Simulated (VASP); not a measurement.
# Si (Fd-3m) in VASP: single point with PBE

Aim: the single point of Si with PBE.

Everything below comes from runs of VASP 6.6.1. Logs are shortened: lines on timing, memory, paths and dates and some standing lists are left out, and cuts for length are marked.

## (1) The cell of the first run

The structure is cubic, space group Fd-3m (No. 227). The conventional cell has a = 5.470 Å, b = 5.470 Å, c = 5.470 Å, α = 90.00°, β = 90.00°, γ = 90.00°. Within 3.1 Å of Si (site symmetry -43m) lie 4 Si at 2.37 Å.

## (2) Single point, PBE

INCAR

```
SYSTEM = Si
PREC = Accurate
ENCUT = 500
EDIFF = 1E-6
ISMEAR = 0
SIGMA = 0.01
LREAL = .FALSE.
LASPH = .TRUE.
NELM = 120
ALGO = Normal
ISIF = 2
LWAVE = .FALSE.
LCHARG = .TRUE.
GGA = PE
LELF = .TRUE.
LVHAR = .TRUE.
NBANDS = 11
GGA_COMPAT = .FALSE.
```

KPOINTS

```
Automatic mesh
0
G
  4 4 4
  0 0 0
```

POSCAR

```
Si
1.0
    0.0000000000      2.7349661885      2.7349661885
    2.7349661885      0.0000000000      2.7349661885
    2.7349661885      2.7349661885      0.0000000000
Si
2
Direct
    0.0000000000      0.0000000000      0.0000000000
    0.2500000000      0.2500000000      0.2500000000
```

Potentials or basis: VASP PAW PBE potentials, release 64 (Si).

Command:

```bash
$ cat potpaw_PBE.64/Si/POTCAR > POTCAR
$ mpirun -np 1 vasp_std > vasp.out
```

OUTCAR:

```text
SYSTEM = Si
   PREC = Accurate
   ENCUT = 500
   EDIFF = 1E-6
   ISMEAR = 0
   LREAL = .FALSE.
   LASPH = .TRUE.
   NELM = 120
   ISIF = 2
   GGA = PE

 ion  position               nearest neighbor table
   1  0.000  0.000  0.000-   2 2.37   2 2.37   2 2.37   2 2.37
   2  0.250  0.250  0.250-   1 2.37   1 2.37   1 2.37   1 2.37

  LATTYP: Found a face centered cubic cell.
 ALAT       =     5.4699323770

  Lattice vectors:

 A1 = (   0.0000000000,   2.7349661885,   2.7349661885)
 A2 = (   2.7349661885,   0.0000000000,   2.7349661885)
 A3 = (   2.7349661885,   2.7349661885,   0.0000000000)

Analysis of symmetry for initial positions (statically):
=====================================================================
 Subroutine PRICEL returns:
 Original cell was already a primitive cell.

 Routine SETGRP: Setting up the symmetry group for a
 face centered cubic supercell.

 Subroutine GETGRP returns: Found 48 space group operations
 (whereof 24 operations were pure point group operations)
 out of a pool of 48 trial point group operations.

The static configuration has the point symmetry T_d .
 The point group associated with its full space group is O_h .

Analysis of symmetry for dynamics (positions and initial velocities):
=====================================================================
 Subroutine PRICEL returns:
 Original cell was already a primitive cell.

 Routine SETGRP: Setting up the symmetry group for a
 face centered cubic supercell.

 Subroutine GETGRP returns: Found 48 space group operations
 (whereof 24 operations were pure point group operations)
 out of a pool of 48 trial point group operations.

The dynamic configuration has the point symmetry T_d .
 The point group associated with its full space group is O_h .

 Subroutine INISYM returns: Found 48 space group operations
 (whereof 24 operations are pure point group operations),
 and found     1 'primitive' translations

----------------------------------------------------------------------------------------

                                     Primitive cell

  volume of cell :      40.9153

  direct lattice vectors                    reciprocal lattice vectors
     0.000000000  2.734966189  2.734966189    -0.182817617  0.182817617  0.182817617
     2.734966189  0.000000000  2.734966189     0.182817617 -0.182817617  0.182817617
     2.734966189  2.734966189  0.000000000     0.182817617  0.182817617 -0.182817617

  length of vectors
     3.867826276  3.867826276  3.867826276     0.316649400  0.316649400  0.316649400

  position of ions in fractional coordinates (direct lattice)
     0.000000000  0.000000000  0.000000000
     0.250000000  0.250000000  0.250000000

  ion indices of the primitive-cell ions
   primitive index   ion index
                 1           1
                 2           2

----------------------------------------------------------------------------------------

 KPOINTS: Automatic mesh

Automatic generation of k-mesh.
 Grid dimensions read from file:
 generate k-points for:    4    4    4

 Generating k-lattice:

  Cartesian coordinates                     Fractional coordinates (reciprocal lattice)
    -0.045704404  0.045704404  0.045704404     0.250000000  0.000000000  0.000000000
     0.045704404 -0.045704404  0.045704404     0.000000000  0.250000000  0.000000000
     0.045704404  0.045704404 -0.045704404     0.000000000  0.000000000  0.250000000

  Length of vectors
     0.079162350  0.079162350  0.079162350

  Shift w.r.t. Gamma in fractional coordinates (k-lattice)
     0.000000000  0.000000000  0.000000000

 Subroutine IBZKPT returns following result:
 ===========================================

 Found      8 irreducible k-points:

 Following reciprocal coordinates:
            Coordinates               Weight
  0.000000  0.000000  0.000000      1.000000
  0.250000  0.000000  0.000000      8.000000
  0.500000  0.000000  0.000000      4.000000
  0.250000  0.250000  0.000000      6.000000
  0.500000  0.250000  0.000000     24.000000
 -0.250000  0.250000  0.000000     12.000000
  0.500000  0.500000  0.000000      3.000000
 -0.250000  0.500000  0.250000      6.000000
   k-points           NKPTS =      8   k-points in BZ     NKDIM =      8   number of bands    NBANDS=     11
   number of dos      NEDOS =    301   number of ions     NIONS =      2
   total plane-waves  NPLWV =  21952
   dimension x,y,z NGX =    28 NGY =   28 NGZ =   28
   dimension x,y,z NGXF=    56 NGYF=   56 NGZF=   56
   ions per type =               2
   NGX,Y,Z   is equivalent  to a cutoff of  12.03, 12.03, 12.03 a.u.
   NGXF,Y,Z  is equivalent  to a cutoff of  24.07, 24.07, 24.07 a.u.
 SYSTEM =  Si
   PREC   = accura    normal or accurate (medium, high low for compatibility)
   ISTART =      0    job   : 0-new  1-cont  2-samecut
   ICHARG =      2    charge: 1-file 2-atom 10-const
   ISPIN  =      1    spin polarized calculation?
   LNONCOLLINEAR =      F non collinear calculations
   LSORBIT =      F    spin-orbit coupling
   LASPH  =      T    aspherical Exc in radial PAW
   ENCUT  =  500.0 eV  36.75 Ry    6.06 a.u.   7.05  7.05  7.05*2*pi/ulx,y,z
   NELM   =    120;   NELMIN=  2; NELMDL= -5     # of ELM steps
   EDIFF  = 0.1E-05   stopping-criterion for ELM
   LREAL  =      F    real-space projection
   EDIFFG = 0.1E-04   stopping-criterion for IOM
   NSW    =      0    number of steps for IOM
   IBRION =     -1    ionic relax: 0-MD 1-quasi-New 2-CG
   NFREE  =      0    steps in history (QN), initial steepest desc. (CG)
   ISIF   =      2    stress and relaxation
   ISYM   =      2    0-nonsym 1-usesym 2-fastsym
   POTIM  = 0.5000    time-step for ionic-motion
   TEBEG  =    0.0;   TEEND  =   0.0 temperature during run
   PSTRESS=    0.0 pullay stress
   NELECT =       8.0000    total number of electrons
   NUPDOWN=      -1.0000    fix difference up-down
   EMIN   =  10.00;   EMAX   =-10.00  energy-range for DOS
   EFERMI =   0.00;   METHOD = LEGACY
   ISMEAR =     0;   SIGMA  =   0.01  broadening in eV -4-tet -1-fermi 0-gaus
   EFERMI_NEDOS =   21; number of points for ismear=-14 and -15
   IALGO  =     38    algorithm
   IMIX   =      4    mixing-type and parameters
     AMIX     =   0.40;   BMIX     =  1.00
     AMIX_MAG =   1.60;   BMIX_MAG =  1.00
  volume/ion in A,a.u.               =      20.46       138.06
  Fermi-wavevector in a.u.,A,eV,Ry     =   0.950188  1.795595 12.284118  0.902857
  Thomas-Fermi vector in A             =   2.078541
   LORBIT       =      0    0 simple, 1 ext, 2 COOP (PROOUT), +10 PAW based schemes
   GGA     = PE    functional components
   LHFCALC =     F    Hartree Fock is set to
   AEXX    =    0.0000 exact exchange contribution
   IVDW    =     0    specifies the selected vdW correction
   LEPSILON=     F    determine dielectric tensor
   LRPA    =     F    only Hartree local field effects (RPA)
 non-spin polarized calculation
 Gauss-broadening in eV      SIGMA  =   0.01
  energy-cutoff  :      500.00
  volume of cell :       40.92
 maximum number of plane-waves:      1056
   NGX = 15   NGY = 15   NGZ = 15

 number of electron       8.0000000 magnetization

 Free energy of the ion-electron system (eV)
  ---------------------------------------------------
  ext. energy  EPLUGINS =         0.00000000
  ---------------------------------------------------
  free energy    TOTEN  =       -10.66523698 eV

  energy without entropy =      -10.66523698  energy(sigma->0) =      -10.66523698

 E-fermi :   5.7416     XC(G=0):  -9.2978

 val. band max:        5.6530477556   @ k =   0.0000   0.0000   0.0000
 cond. band min:       6.3891685553   @ k =   0.5000   0.5000   0.0000
 fundamental gap:      0.7361207997
 Fermi energy:         5.7416346565

 k-point     1 :       0.0000    0.0000    0.0000
  band No.  band energies     occupation
      1      -6.1654      2.00000
      2       5.6530      2.00000
      3       5.6530      2.00000
      4       5.6530      2.00000
      5       8.1916      0.00000
      6       8.1916      0.00000
      7       8.1916      0.00000
      8       8.7829      0.00000
      9      13.3398      0.00000
     10      13.3398      0.00000
     11      13.5282      0.00000

 k-point     2 :       0.2500    0.0000    0.0000
  band No.  band energies     occupation
      1      -5.3803      2.00000
      2       1.7618      2.00000
      3       4.9049      2.00000
      4       4.9049      2.00000
      5       7.6023      0.00000
      6       9.1260      0.00000
      7       9.1260      0.00000
      8      12.4000      0.00000
      9      12.8187      0.00000
     10      12.8187      0.00000
     11      14.5705      0.00000

 k-point     3 :       0.5000    0.0000    0.0000
  band No.  band energies     occupation
      1      -3.8854      2.00000
      2      -1.2224      2.00000
      3       4.4710      2.00000
      4       4.4710      2.00000
      5       7.1109      0.00000
      6       8.9823      0.00000
      7       8.9823      0.00000
      8      13.3420      0.00000
      9      16.1312      0.00000
     10      16.1312      0.00000
     11      16.8376      0.00000

 k-point     4 :       0.2500    0.2500    0.0000
  band No.  band energies     occupation
      1      -5.1027      2.00000
      2       2.1336      2.00000
      3       3.7978      2.00000
      4       3.7978      2.00000
      5       6.7896      0.00000
      6       8.7716      0.00000
      7      11.3314      0.00000
      8      11.3314      0.00000
      9      13.5139      0.00000
     10      14.5310      0.00000
     11      16.9502      0.00000

 k-point     5 :       0.5000    0.2500    0.0000
  band No.  band energies     occupation
      1      -3.5005      2.00000
      2      -0.6741      2.00000
      3       2.1819      2.00000
      4       3.4866      2.00000
      5       7.1793      0.00000
      6      10.0721      0.00000
      7      11.2896      0.00000
      8      11.5134      0.00000
      9      15.7294      0.00000
     10      16.0972      0.00000
     11      17.6846      0.00000

 k-point     6 :      -0.2500    0.2500    0.0000
  band No.  band energies     occupation
      1      -4.1607      2.00000
      2       0.2107      2.00000
      3       1.9743      2.00000
      4       4.3463      2.00000
      5       8.0750      0.00000
      6      10.3837      0.00000
      7      10.7319      0.00000
      8      11.6820      0.00000
      9      12.0875      0.00000
     10      15.1620      0.00000
     11      18.1343      0.00000

 k-point     7 :       0.5000    0.5000    0.0000
  band No.  band energies     occupation
      1      -2.0960      2.00000
      2      -2.0960      2.00000
      3       2.8512      2.00000
      4       2.8512      2.00000
      5       6.3892      0.00000
      6       6.3892      0.00000
      7      15.5760      0.00000
      8      15.5760      0.00000
      9      16.5520      0.00000
     10      16.5520      0.00000
     11      18.0730      0.00000

 k-point     8 :      -0.2500    0.5000    0.2500
  band No.  band energies     occupation
      1      -1.9407      2.00000
      2      -1.9407      2.00000
      3       1.8817      2.00000
      4       1.8817      2.00000
      5       9.9129      0.00000
      6       9.9129      0.00000
      7      10.5684      0.00000
      8      10.5684      0.00000
      9      16.0951      0.00000
     10      16.0951      0.00000
     11      18.5081      0.00000

------------------------ aborting loop because EDIFF is reached ----------------------------------------

  FORCE on cell =-STRESS in cart. coord.  units (eV):
  Direction    XX          YY          ZZ          XY          YZ          ZX
  --------------------------------------------------------------------------------------
  -------------------------------------------------------------------------------------
  Total        0.1296494      0.1296494      0.1296494      0.0000000      0.0000000     -0.0000000
  in kB        5.0768601      5.0768601      5.0768601      0.0000000      0.0000000     -0.0000000
  external PRESSURE =       5.0768601 kB  Pullay stress =       0.0000000 kB

 VOLUME and BASIS-vectors are now :
 -----------------------------------------------------------------------------
  energy-cutoff  :      500.00
  volume of cell :       40.92
      direct lattice vectors                 reciprocal lattice vectors
     0.000000000  2.734966189  2.734966189    -0.182817617  0.182817617  0.182817617
     2.734966189  0.000000000  2.734966189     0.182817617 -0.182817617  0.182817617
     2.734966189  2.734966189  0.000000000     0.182817617  0.182817617 -0.182817617

 POSITION                                       TOTAL-FORCE (eV/Angst)
 -----------------------------------------------------------------------------------
      0.00000      0.00000      0.00000        -0.000000     -0.000000     -0.000000
      1.36748      1.36748      1.36748         0.000000      0.000000      0.000000
 -----------------------------------------------------------------------------------
    total drift:                                0.000000      0.000000     -0.000000

  FREE ENERGIE OF THE ION-ELECTRON SYSTEM (eV)
  ---------------------------------------------------
  free  energy   TOTEN  =       -10.6652369775 eV

  energy  without entropy=      -10.6652369775  energy(sigma->0) =      -10.66523698
```

Wall time 6.9 s (1 thread of Intel Xeon Platinum 8375C at 2.90GHz (Ice Lake), shared host); peak memory 0.14 GiB.

What came out:

- Free energy: -10.6652 eV
- Pressure: 0.5 GPa
- Band gap on the k mesh: 0.74 eV, indirect (least direct gap 2.54 eV)

Caveat: the k points lie up to 0.50 Å⁻¹ apart. A k mesh can miss the band edges.
